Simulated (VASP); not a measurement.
# CaMg3 (Pm-3m) in VASP: further runs, part 2 of 2

VASP 6.6.1.

**4. Single point, PBEsol**

This run uses another cell than the first one, of 26.47 Å³/atom, 0.389 times its volume.

Input file INCAR:

```
SYSTEM = CaMg3
ALGO = Normal
EDIFF = 1E-6
ENCUT = 520
GGA = PS
ISIF = 2
ISMEAR = -1
LASPH = .True.
LCHARG = .False.
LREAL = .False.
LWAVE = .False.
NBANDS = 16
NELM = 100
PREC = Accurate
SIGMA = 0.05
```

Input file KPOINTS:

```
k-points
0
Gamma
  5 5 5
  0 0 0
```

Input file POSCAR:

```
CaMg3
1.0
    4.7307598047      0.0000000000      0.0000000000
    0.0000000000      4.7307598047      0.0000000000
    0.0000000000      0.0000000000      4.7307598047
Ca Mg
1 3
Direct
    0.0000000000      0.0000000000      0.0000000000
    0.0000000000      0.5000000000      0.5000000000
    0.5000000000      0.0000000000      0.5000000000
    0.5000000000      0.5000000000      0.0000000000
```

Potentials or basis: VASP PAW PBE potentials, release 64 (Ca_sv, Mg).

Run with:

```bash
> cat potpaw_PBE.64/Ca_sv/POTCAR potpaw_PBE.64/Mg/POTCAR > POTCAR
> mpirun -np 1 vasp_std > vasp.out
```

OUTCAR:

```text
SYSTEM = CaMg3
   EDIFF = 1E-6
   ENCUT = 520
   GGA = PS
   ISIF = 2
   ISMEAR = -1
   LASPH = .True.
   LREAL = .False.
   NELM = 100
   PREC = Accurate

 ion  position               nearest neighbor table
   1  0.000  0.000  0.000-   2 3.35   3 3.35   4 3.35   2 3.35   3 3.35   2 3.35   4 3.35   2 3.35
                             3 3.35   4 3.35   3 3.35   4 3.35
   2  0.000  0.500  0.500-   1 3.35   3 3.35   4 3.35   1 3.35   4 3.35   1 3.35   3 3.35   1 3.35
                             3 3.35   4 3.35   4 3.35   3 3.35
[... 378 lines left out ...]
  Direction    XX          YY          ZZ          XY          YZ          ZX
  --------------------------------------------------------------------------------------
  -------------------------------------------------------------------------------------
  Total       -0.0002821     -0.0002821     -0.0002821      0.0000000      0.0000000      0.0000000
  in kB       -0.0042695     -0.0042695     -0.0042695      0.0000000      0.0000000      0.0000000
  external PRESSURE =      -0.0042695 kB  Pullay stress =       0.0000000 kB

 VOLUME and BASIS-vectors are now :
 -----------------------------------------------------------------------------
  energy-cutoff  :      520.00
  volume of cell :      105.87
      direct lattice vectors                 reciprocal lattice vectors
     4.730759805  0.000000000  0.000000000     0.211382535  0.000000000  0.000000000
     0.000000000  4.730759805  0.000000000     0.000000000  0.211382535  0.000000000
     0.000000000  0.000000000  4.730759805     0.000000000  0.000000000  0.211382535

 POSITION                                       TOTAL-FORCE (eV/Angst)
 -----------------------------------------------------------------------------------
      0.00000      0.00000      0.00000         0.000000      0.000000      0.000000
      0.00000      2.36538      2.36538         0.000000      0.000000      0.000000
      2.36538      0.00000      2.36538         0.000000      0.000000      0.000000
      2.36538      2.36538      0.00000         0.000000      0.000000      0.000000
 -----------------------------------------------------------------------------------
    total drift:                                0.000000     -0.000000     -0.000000

  FREE ENERGIE OF THE ION-ELECTRON SYSTEM (eV)
  ---------------------------------------------------
  free  energy   TOTEN  =        -7.4711854923 eV

  energy  without entropy=       -7.4381479551  energy(sigma->0) =       -7.45466672
```

It took 18 s on 1 thread of Intel Xeon Platinum 8375C at 2.90GHz (Ice Lake), shared host; peak memory 0.2 GiB.

What came out:

- Free energy: -7.4712 eV
- Pressure: 0.0 GPa
- Band gap on the k mesh: none (metal or under the smearing width)

Caveat: the PAW data sets were made with another functional, which shifts forces and pressure a little.

**5. Relaxation of cell and atoms, PBEsol**

This run uses another cell than the first one, of 26.47 Å³/atom, 0.389 times its volume.

Input file INCAR:

```
PREC     = Accurate       # precision mode
ENCUT    = 600            # plane-wave cutoff, eV
EDIFF    = 1E-6           # SCF threshold, eV
ISMEAR   = -1             # smearing method
SIGMA    = 0.05           # smearing width, eV
LREAL    = False          # projectors in reciprocal space
LASPH    = True           # aspherical terms in the spheres
NELM     = 100            # most SCF steps
ALGO     = Normal         # electronic algorithm
ISIF     = 3              # what is computed and relaxed
LWAVE    = False          # write WAVECAR
LCHARG   = False          # write CHGCAR
GGA      = PS             # functional
IBRION   = 2              # ionic algorithm
NSW      = 60             # ionic steps
EDIFFG   = -0.02          # ionic threshold
```

Input file KPOINTS:

```
regular mesh
0
Gamma
  5 5 5
```

POSCAR is that of step 4.

Run with:

```bash
> cat potpaw_PBE.64/Ca_sv/POTCAR potpaw_PBE.64/Mg/POTCAR > POTCAR
> mpirun -np 1 vasp_std > vasp.out
```

It took 21 s on 1 thread of Intel Xeon Platinum 8375C at 2.90GHz (Ice Lake), shared host; peak memory 0.24 GiB.

It converged, with:

```yaml
Free_energy: -7.4716 eV
Pressure_after_relaxing: 0.0 GPa
Band_gap_on_the_k_mesh: none (metal or under the smearing width)
```

Final structure:
```
Ca Mg
1.0
     4.73076    0.00000    0.00000
     0.00000    4.73076    0.00000
     0.00000    0.00000    4.73076
Ca Mg
1 3
Direct
  0.00000 0.00000 0.00000
  0.00000 0.50000 0.50000
  0.50000 0.00000 0.50000
  0.50000 0.50000 0.00000
```

Levels at points of the mesh, in eV from the Fermi level:
```tsv
k point	band 3	band 4	band 5	band 6	band 7	band 8	band 9	band 10	band 11	band 12
(0.00, 0.00, 0.00)	-22.16	-22.16	-6.00	-0.37	-0.37	0.31	0.31	0.31	2.14	2.64
```

Caveat: the relaxation stopped at its first step, so nothing moved; the PAW data sets were made with another functional, which shifts forces and pressure a little.

**6. Summary**

| task | cell | k mesh | cutoff (eV) | gap on the mesh (eV) | pressure (GPa) |
| --- | --- | --- | --- | --- | --- |
| single point | Pm-3m, 68.12 Å³/atom | 4 × 4 × 4 | 520 | none | 0.0 |
| relaxation of cell and atoms | relaxed | 4 × 4 × 4 | 600 | none | 0.0 |
| single point | Pm-3m, 26.47 Å³/atom | 5 × 5 × 5 | 520 | none | 0.0 |
| relaxation of cell and atoms | relaxed | 5 × 5 × 5 | 600 | none | 0.0 |

Alike in all rows: level PBEsol; potentials or basis VASP PAW PBE potentials, release 64 (Ca_sv, Mg); no spin polarisation; smearing fermi-dirac 0.05 eV.

Caveats: the PAW data sets were made with another functional, which shifts forces and pressure a little; the relaxation stopped at its first step, so nothing moved (some runs).

Total energies depend on the potentials used, so only differences within one code and one set of settings carry meaning.
